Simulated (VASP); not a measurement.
Level of theory: PBEsol GGA, VASP's PBE PAW potentials (set 64) (plane waves; VASP).

A VASP calculation is set up with these files.

INCAR:
```
ALGO = Normal
EDIFF = 1E-6
EDIFFG = -0.01
ENCUT = 400
GGA = PS
IBRION = 2
ISIF = 3
ISMEAR = 0
LASPH = .TRUE.
LCHARG = .FALSE.
LMAXMIX = 4
LREAL = .FALSE.
LWAVE = .FALSE.
NELM = 100
NSW = 60
PREC = Accurate
SIGMA = 0.05
SYSTEM = TlI
```

File POSCAR:
```
TlI
1
    4.2382100000     0.0000000000     0.0000000000
    0.0000000000     4.2382100000     0.0000000000
    0.0000000000     0.0000000000     4.2382100000
Tl I
1 1
Direct
  0.0000000000   0.0000000000   0.0000000000
  0.5000000000   0.5000000000   0.5000000000
```

File KPOINTS:
```
Automatic mesh
0
Gamma
6 6 6
0 0 0
```

POTCAR, in this order: Tl_d I (PBE.64 set). Program: vasp_std.

The resulting files:

### OSZICAR
```
       N       E                     dE             d eps       ncg     rms          rms(c)
DAV:   1     0.791101673317E+02    0.79110E+02   -0.80934E+03   576   0.967E+02
DAV:   2    -0.280768821455E+01   -0.81918E+02   -0.80198E+02   704   0.210E+02
DAV:   3    -0.561588837866E+01   -0.28082E+01   -0.28045E+01   632   0.351E+01
DAV:   4    -0.564998706217E+01   -0.34099E-01   -0.34098E-01   764   0.435E+00
DAV:   5    -0.565019094150E+01   -0.20388E-03   -0.20388E-03   656   0.263E-01    0.242E+00
DAV:   6    -0.551457291820E+01    0.13562E+00   -0.21996E-01   580   0.268E+00    0.154E+00
DAV:   7    -0.549524450103E+01    0.19328E-01   -0.11400E-01   584   0.170E+00    0.782E-01
DAV:   8    -0.549565725696E+01   -0.41276E-03   -0.13823E-02   572   0.887E-01    0.149E-01
DAV:   9    -0.549537211783E+01    0.28514E-03   -0.12306E-03   620   0.262E-01    0.478E-02
DAV:  10    -0.549542388253E+01   -0.51765E-04   -0.15921E-04   602   0.709E-02    0.244E-02
DAV:  11    -0.549543487390E+01   -0.10991E-04   -0.18198E-05   584   0.361E-02    0.582E-03
DAV:  12    -0.549543472612E+01    0.14778E-06   -0.25169E-06   508   0.974E-03
   1 F= -.54954347E+01 E0= -.54954347E+01  d E =-.549543E+01
       N       E                     dE             d eps       ncg     rms          rms(c)
DAV:   1    -0.595033952372E+01   -0.45490E+00   -0.81759E+00   560   0.231E+01    0.366E+00
DAV:   2    -0.557597812472E+01    0.37436E+00   -0.79854E-01   560   0.724E+00    0.120E+00
DAV:   3    -0.551874350107E+01    0.57235E-01   -0.21541E-01   560   0.366E+00    0.838E-01
DAV:   4    -0.551773084901E+01    0.10127E-02   -0.38877E-03   580   0.487E-01    0.358E-01
DAV:   5    -0.551755174313E+01    0.17911E-03   -0.10927E-03   650   0.270E-01    0.139E-01
DAV:   6    -0.551756027990E+01   -0.85368E-05   -0.71291E-05   572   0.662E-02    0.145E-02
DAV:   7    -0.551755865832E+01    0.16216E-05   -0.37273E-06   574   0.155E-02    0.108E-02
DAV:   8    -0.551755879610E+01   -0.13778E-06   -0.13488E-07   280   0.326E-03
   2 F= -.55175588E+01 E0= -.55175588E+01  d E =-.221241E-01
       N       E                     dE             d eps       ncg     rms          rms(c)
DAV:   1    -0.560693711333E+01   -0.89378E-01   -0.16540E+00   560   0.105E+01    0.167E+00
DAV:   2    -0.553241861546E+01    0.74518E-01   -0.15246E-01   560   0.320E+00    0.546E-01
DAV:   3    -0.552053431799E+01    0.11884E-01   -0.44044E-02   560   0.168E+00    0.403E-01
DAV:   4    -0.552032097537E+01    0.21334E-03   -0.87180E-04   572   0.231E-01    0.138E-01
DAV:   5    -0.552028637060E+01    0.34605E-04   -0.32702E-04   644   0.152E-01    0.600E-02
DAV:   6    -0.552028578468E+01    0.58592E-06   -0.17073E-05   566   0.325E-02    0.108E-02
DAV:   7    -0.552028523203E+01    0.55264E-06   -0.14529E-06   304   0.122E-02
   3 F= -.55202852E+01 E0= -.55202852E+01  d E =-.248505E-01
```

### OUTCAR
```
------------------------ aborting loop because EDIFF is reached ----------------------------------------
  FORCE on cell =-STRESS in cart. coord.  units (eV):
  Direction    XX          YY          ZZ          XY          YZ          ZX
  --------------------------------------------------------------------------------------
  Total       -0.0164210     -0.0164210     -0.0164210      0.0000000      0.0000000      0.0000000
  in kB       -0.3708399     -0.3708399     -0.3708399      0.0000000      0.0000000      0.0000000
  external PRESSURE =      -0.3708399 kB  Pullay stress =       0.0000000 kB
  volume of cell :       70.95
      direct lattice vectors                 reciprocal lattice vectors
     4.139757970  0.000000000  0.000000000     0.241560016 -0.000000000  0.000000000
     0.000000000  4.139757970  0.000000000    -0.000000000  0.241560016  0.000000000
    -0.000000000 -0.000000000  4.139757970    -0.000000000 -0.000000000  0.241560016
 POSITION                                       TOTAL-FORCE (eV/Angst)
 -----------------------------------------------------------------------------------
      0.00000      0.00000      0.00000         0.000000      0.000000      0.000000
      2.06988      2.06988      2.06988        -0.000000     -0.000000      0.000000
 -----------------------------------------------------------------------------------
    total drift:                               -0.000000      0.000000      0.000000
  FREE ENERGIE OF THE ION-ELECTRON SYSTEM (eV)
  ---------------------------------------------------
  free  energy   TOTEN  =        -5.5202852320 eV

  energy  without entropy=       -5.5202852320  energy(sigma->0) =       -5.52028523

 reached required accuracy - stopping structural energy minimisation
```
(Selected blocks of OUTCAR.)

File CONTCAR:
```
TlI
   1.00000000000000
     4.1397579695912432    0.0000000000000000    0.0000000000000000
     0.0000000000000000    4.1397579695912432    0.0000000000000000
    -0.0000000000000000   -0.0000000000000000    4.1397579695912432
  Tl              I
     1     1
Direct
     0.0000000000000000    0.0000000000000000    0.0000000000000000
     0.5000000000000000    0.5000000000000000    0.5000000000000000
```

OUTCAR:
```
 val. band max:        3.7287976522   @ k =   0.1667   0.1667   0.1667

 cond. band min:       5.0897992717   @ k =   0.5000   0.5000   0.5000


 Fermi energy:         3.9764438196

 k-point     1 :       0.0000    0.0000    0.0000
  band No.  band energies     occupation
      1      -8.3193      2.00000
      2      -6.5749      2.00000
      3      -6.5749      2.00000
      4      -6.4509      2.00000
      5      -6.4509      2.00000
      6      -6.4509      2.00000
      7      -0.8342      2.00000
      8       2.5821      2.00000
      9       2.5821      2.00000
     10       2.5821      2.00000
     11       9.2746      0.00000
     12       9.2746      0.00000
     13      10.3179      0.00000
     14      10.3179      0.00000

 k-point     2 :       0.1667    0.0000    0.0000
  band No.  band energies     occupation
      1      -8.2266      2.00000
      2      -6.5730      2.00000
      3      -6.5501      2.00000
      4      -6.4629      2.00000
      5      -6.4629      2.00000
      6      -6.4500      2.00000
      7      -1.1698      2.00000
      8       2.6815      2.00000
      9       2.7298      2.00000
     10       2.7298      2.00000
     11       8.4652      0.00000
     12       9.4337      0.00000
     13       9.8002      0.00000
     14       9.8002      0.00000

 k-point     3 :       0.3333    0.0000    0.0000
  band No.  band energies     occupation
      1      -8.0227      2.00000
      2      -6.5691      2.00000
      3      -6.5020      2.00000
      4      -6.4867      2.00000
      5      -6.4867      2.00000
      6      -6.4481      2.00000
      7      -1.8266      2.00000
      8       3.0666      2.00000
      9       3.0666      2.00000
     10       3.1510      2.00000
     11       6.5390      0.00000
     12       8.8285      0.00000
     13       8.8285      0.00000
     14       9.8592      0.00000

 k-point     4 :       0.5000    0.0000    0.0000
  band No.  band energies     occupation
...
```

Energy and stress use the plane-wave basis of the starting cell. Unless said otherwise, spin-orbit coupling is left out, though it shifts the bands of the heavy elements here.

The structure comes from a computed database's TlI entry (Pm-3m); how it stands against other phases isn't given here. This run relaxes it. Symmetry was kept, so distortions that lower it aren't found.
